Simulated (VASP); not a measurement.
Calculation: PBEsol GGA, VASP's PBE PAW potentials (set 64) (plane waves; VASP 6.6.1).

A VASP calculation is set up with these files.

POSCAR:
```
MnCo
1
    2.8536000000     0.0000000000     0.0000000000
    0.0000000000     2.8536000000     0.0000000000
    0.0000000000     0.0000000000     2.8536000000
Mn Co
1 1
Direct
  0.0000000000   0.0000000000   0.0000000000
  0.5000000000   0.5000000000   0.5000000000
```

KPOINTS:
```
Automatic
0
gamma
12 12 12
```

### INCAR
```
ALGO = Normal
EDIFF = 1E-6
ENCUT = 300
GGA = PS
ISIF = 2
ISMEAR = 0
ISPIN = 2
LASPH = .TRUE.
LCHARG = .FALSE.
LMAXMIX = 4
LORBIT = 11
LREAL = .FALSE.
LWAVE = .FALSE.
NELM = 100
PREC = Accurate
SIGMA = 0.272
SYSTEM = MnCo
```

POTCAR, in this order: Mn_pv Co (PBE.64 set). Program: vasp_std. The INCAR's line for the spin-polarised start is left out here.

The resulting files:

**OSZICAR**
```
       N       E                     dE             d eps       ncg     rms          rms(c)
DAV:   1     0.109661967175E+03    0.10966E+03   -0.85785E+03  7152   0.104E+03
DAV:   2    -0.155779663611E+02   -0.12524E+03   -0.12003E+03  6464   0.274E+02
DAV:   3    -0.190517403176E+02   -0.34738E+01   -0.34464E+01  6943   0.550E+01
DAV:   4    -0.190951900709E+02   -0.43450E-01   -0.43442E-01  7091   0.573E+00
DAV:   5    -0.190964975725E+02   -0.13075E-02   -0.13075E-02  7064   0.103E+00    0.193E+01
DAV:   6    -0.178064022741E+02    0.12901E+01   -0.12150E+01  6904   0.582E+01    0.112E+01
DAV:   7    -0.213126122808E+02   -0.35062E+01   -0.22173E+01  7202   0.621E+01    0.291E+01
DAV:   8    -0.173525202223E+02    0.39601E+01   -0.14001E+01  8250   0.413E+01    0.339E+00
DAV:   9    -0.174075991716E+02   -0.55079E-01   -0.13735E-01  6829   0.342E+00    0.157E+00
DAV:  10    -0.174013639624E+02    0.62352E-02   -0.21787E-02  8518   0.156E+00    0.797E-01
DAV:  11    -0.174021213285E+02   -0.75737E-03   -0.46077E-03  7146   0.808E-01    0.346E-01
DAV:  12    -0.174020442850E+02    0.77044E-04   -0.48869E-04  7232   0.287E-01    0.940E-02
DAV:  13    -0.174020716964E+02   -0.27411E-04   -0.77394E-05  7524   0.119E-01    0.359E-02
DAV:  14    -0.174020810073E+02   -0.93109E-05   -0.16278E-05  8514   0.589E-02    0.111E-02
DAV:  15    -0.174020805885E+02    0.41882E-06   -0.15121E-06  3961   0.143E-02
   1 F= -.17402081E+02 E0= -.17369505E+02  d E =-.651514E-01  mag=     4.0290
```

OUTCAR:
```
------------------------ aborting loop because EDIFF is reached ----------------------------------------
  FORCE on cell =-STRESS in cart. coord.  units (eV):
  Direction    XX          YY          ZZ          XY          YZ          ZX
  --------------------------------------------------------------------------------------
  Total       -1.4697620     -1.4697620     -1.4697620      0.0000000     -0.0000000     -0.0000000
  in kB     -101.3393950   -101.3393950   -101.3393950      0.0000000     -0.0000000     -0.0000000
  external PRESSURE =    -101.3393950 kB  Pullay stress =       0.0000000 kB
  volume of cell :       23.24
      direct lattice vectors                 reciprocal lattice vectors
     2.853600000  0.000000000  0.000000000     0.350434539  0.000000000  0.000000000
     0.000000000  2.853600000  0.000000000     0.000000000  0.350434539  0.000000000
     0.000000000  0.000000000  2.853600000     0.000000000  0.000000000  0.350434539
 POSITION                                       TOTAL-FORCE (eV/Angst)
 -----------------------------------------------------------------------------------
      0.00000      0.00000      0.00000         0.000000      0.000000      0.000000
      1.42680      1.42680      1.42680         0.000000      0.000000      0.000000
 -----------------------------------------------------------------------------------
    total drift:                                0.000000      0.000000      0.000000
  FREE ENERGIE OF THE ION-ELECTRON SYSTEM (eV)
  ---------------------------------------------------
  free  energy   TOTEN  =       -17.4020805885 eV

  energy  without entropy=      -17.3369291678  energy(sigma->0) =      -17.36950488

 total charge

# of ion       s       p       d       tot
------------------------------------------
    1        0.369   6.332   5.022  11.722
    2        0.497   0.512   7.274   8.283
--------------------------------------------------
tot          0.866   6.844  12.296  20.006

 magnetization (x)

# of ion       s       p       d       tot
------------------------------------------
    1        0.000  -0.009   2.801   2.793
    2       -0.012  -0.031   1.249   1.206
--------------------------------------------------
tot         -0.012  -0.040   4.050   3.999
```
(Selected blocks of OUTCAR.)

File OUTCAR:
```
 val. band max:        9.3204309920   @ k =   0.0833   0.0833   0.0000

 cond. band min:       9.3276200919   @ k =   0.5000   0.4167   0.0833


 Fermi energy:         9.3264835628

 spin component 1

 k-point     1 :       0.0000    0.0000    0.0000
  band No.  band energies     occupation
      1     -39.6309      1.00000
      2     -39.6309      1.00000
      3     -39.6309      1.00000
      4       0.7736      1.00000
      5       4.5736      1.00000
      6       4.5736      1.00000
      7       7.1355      1.00000
      8       7.1355      1.00000
      9       7.1355      1.00000
     10       8.3271      1.00000
     11       8.3271      1.00000
     12       9.5705      0.10227
     13       9.5705      0.10226
     14       9.5705      0.10226
     15      18.8256      0.00000
     16      18.8256      0.00000
     17      18.8256      0.00000
     18      24.7749      0.00000
     19      24.7749      0.00000

 k-point     2 :       0.0833    0.0000    0.0000
  band No.  band energies     occupation
      1     -39.6371      1.00000
      2     -39.6304      1.00000
      3     -39.6304      1.00000
      4       0.9160      1.00000
      5       4.6346      1.00000
      6       4.6349      1.00000
      7       7.1337      1.00000
      8       7.1338      1.00000
      9       7.1739      1.00000
     10       8.2630      1.00000
     11       8.3528      1.00000
     12       9.4457      0.26762
     13       9.4457      0.26762
     14       9.5285      0.14681
     15      17.8840      0.00000
     16      19.1016      0.00000
     17      19.1016      0.00000
     18      24.8078      0.00000
     19      25.4420      0.00000

 k-point     3 :       0.1667    0.0000    0.0000
  band No.  band energies     occupation
      1     -39.6555      1.00000
      2     -39.6291      1.00000
      3     -39.6291      1.00000
      4       1.3344      1.00000
      5       4.7989      1.00000
...
```

At this cut-off the stress carries a Pulay error, which pulls relaxed volumes low. The run has a spin-polarised start. Other spin orders were not tried in this run.

The structure comes from a computed database's MnCo entry (Pm-3m); how it stands against other phases isn't given here. The cell was not relaxed at this level.
